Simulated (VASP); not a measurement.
Output of a VASP run:

File OSZICAR:
```
       N       E                     dE             d eps       ncg     rms          rms(c)
DAV:   1     0.462725094697E+03    0.46273E+03   -0.20102E+04  2480   0.148E+03
DAV:   2     0.518964071699E+02   -0.41083E+03   -0.39635E+03  2760   0.376E+02
DAV:   3    -0.156906065637E+02   -0.67587E+02   -0.67069E+02  2712   0.159E+02
DAV:   4    -0.187487934051E+02   -0.30582E+01   -0.30414E+01  2954   0.378E+01
DAV:   5    -0.188104112498E+02   -0.61618E-01   -0.61551E-01  2910   0.558E+00    0.111E+01
DAV:   6    -0.178661455366E+02    0.94427E+00   -0.16303E+00  3756   0.529E+01    0.858E+00
DAV:   7    -0.179255036959E+02   -0.59358E-01   -0.29539E+00  3296   0.110E+01    0.275E+00
DAV:   8    -0.178676629472E+02    0.57841E-01   -0.53179E-01  3344   0.119E+01    0.120E+00
DAV:   9    -0.178636672708E+02    0.39957E-02   -0.73688E-02  3336   0.456E+00    0.621E-01
DAV:  10    -0.178645793428E+02   -0.91207E-03   -0.77943E-03  3264   0.646E-01    0.140E-01
DAV:  11    -0.178646848316E+02   -0.10549E-03   -0.26555E-03  3424   0.122E+00    0.825E-02
DAV:  12    -0.178647851735E+02   -0.10034E-03   -0.59397E-04  3480   0.582E-01    0.484E-02
DAV:  13    -0.178647902592E+02   -0.50857E-05   -0.15042E-04  2890   0.130E-01    0.153E-02
DAV:  14    -0.178647904910E+02   -0.23179E-06   -0.55338E-05  3654   0.109E-01    0.107E-02
DAV:  15    -0.178647914822E+02   -0.99127E-06   -0.22486E-05  2870   0.426E-02    0.991E-03
DAV:  16    -0.178647916661E+02   -0.18390E-06   -0.98042E-07  1940   0.109E-02
   1 F= -.17864792E+02 E0= -.17864792E+02  d E =-.693100E-14  mag=    -0.0000    -0.0000    -0.0000
       N       E                     dE             ncg
       N       E                     dE             ncg
       N       E                     dE             ncg
```

File OUTCAR:
```
------------------------ aborting loop because EDIFF is reached ----------------------------------------
  FORCE on cell =-STRESS in cart. coord.  units (eV):
  Direction    XX          YY          ZZ          XY          YZ          ZX
  --------------------------------------------------------------------------------------
  Total       -0.0167087     -0.0167087      0.1015283      0.0000000      0.0000000      0.0000000
  in kB       -0.1835902     -0.1835902      1.1155618      0.0000000      0.0000000      0.0000000
  external PRESSURE =       0.2494605 kB  Pullay stress =       0.0000000 kB
  volume of cell :      145.82
      direct lattice vectors                 reciprocal lattice vectors
     3.649895255  0.000000000  0.000000000     0.273980465  0.000000000  0.000000000
     0.000000000  3.649895255  0.000000000     0.000000000  0.273980465  0.000000000
     0.000000000  0.000000000 10.945688323     0.000000000  0.000000000  0.091360175
  FREE ENERGIE OF THE ION-ELECTRON SYSTEM (eV)
  ---------------------------------------------------
  free  energy   TOTEN  =       -17.8647916661 eV

  energy  without entropy=      -17.8647916661  energy(sigma->0) =      -17.86479167

 Ion:    1  E_soc:     -0.0080420

 Ion:    2  E_soc:     -0.0080420

 Ion:    3  E_soc:     -0.0031100

 Ion:    4  E_soc:     -0.0031100

 Ion:    5  E_soc:     -0.0031100

 Ion:    6  E_soc:     -0.0031100
```
(Selected blocks of OUTCAR.)

POSCAR:
```
ZnCl2
1
    3.6498952546     0.0000000000     0.0000000000
    0.0000000000     3.6498952546     0.0000000000
    0.0000000000     0.0000000000    10.9456883227
Zn Cl
2 4
Direct
  0.0000000000   0.0000000000   0.0000000000
  0.5000000000   0.5000000000   0.5000000000
  0.5000000000   0.0000000000   0.1234493273
  0.5000000000   0.0000000000   0.6234493273
  0.0000000000   0.5000000000   0.3765506727
  0.0000000000   0.5000000000   0.8765506727
```

**Question.** Reconstruct the remaining input files.

**Answer.** One answer among several that fit: the input of the run itself, PBEsol GGA with spin-orbit coupling, plane waves, VASP's PBE PAW potentials (set 64).

KPOINTS_OPT:
```
k-points along high-symmetry lines
5
Line-mode
Reciprocal
  0.000000   0.000000   0.000000 ! GAMMA
  0.000000   0.500000   0.000000 ! X

  0.000000   0.500000   0.000000 ! X
  0.500000   0.500000   0.000000 ! M

  0.500000   0.500000   0.000000 ! M
  0.000000   0.000000   0.000000 ! GAMMA

  0.000000   0.000000   0.000000 ! GAMMA
  0.000000   0.000000   0.500000 ! Z

  0.000000   0.000000   0.500000 ! Z
  0.000000   0.500000   0.500000 ! R

  0.000000   0.500000   0.500000 ! R
  0.500000   0.500000   0.500000 ! A

  0.500000   0.500000   0.500000 ! A
  0.000000   0.000000   0.500000 ! Z

  0.000000   0.500000   0.000000 ! X
  0.000000   0.500000   0.500000 ! R

  0.500000   0.500000   0.000000 ! M
  0.500000   0.500000   0.500000 ! A
```

### KPOINTS
```
kpoints
0
Gamma
6 6 2
```

**INCAR**
```
LREAL = F
LSORBIT = T
ISMEAR = 0
GGA_COMPAT = F
ALGO = Normal   # blocked Davidson
PREC = Accurate
ENCUT = 400
LASPH = T   # aspherical one-centre terms
SIGMA = 0.05
LMAXMIX = 4   # l cut-off of mixed one-centre charges
SYSTEM = ZnCl2
MAGMOM = 0 0 0 0 0 0 0 0 0 0 0 0 0 0 0 0 0 0
LCHARG = F
GGA = PS   # PBEsol
NELM = 100   # most electronic steps
EDIFF = 1E-6   # SCF stop (eV)
LWAVE = F
```

POTCAR, in this order: Zn Cl (PBE.64 set). Program: vasp_ncl.

Without a dispersion term in the relaxation, distances and binding between the weakly bound layers, chains or molecules are unreliable, and so is what depends on them.

The structure comes from a computed database's ZnCl2 entry (P4_2/nmc); how it stands against other phases isn't given here. It was relaxed first.
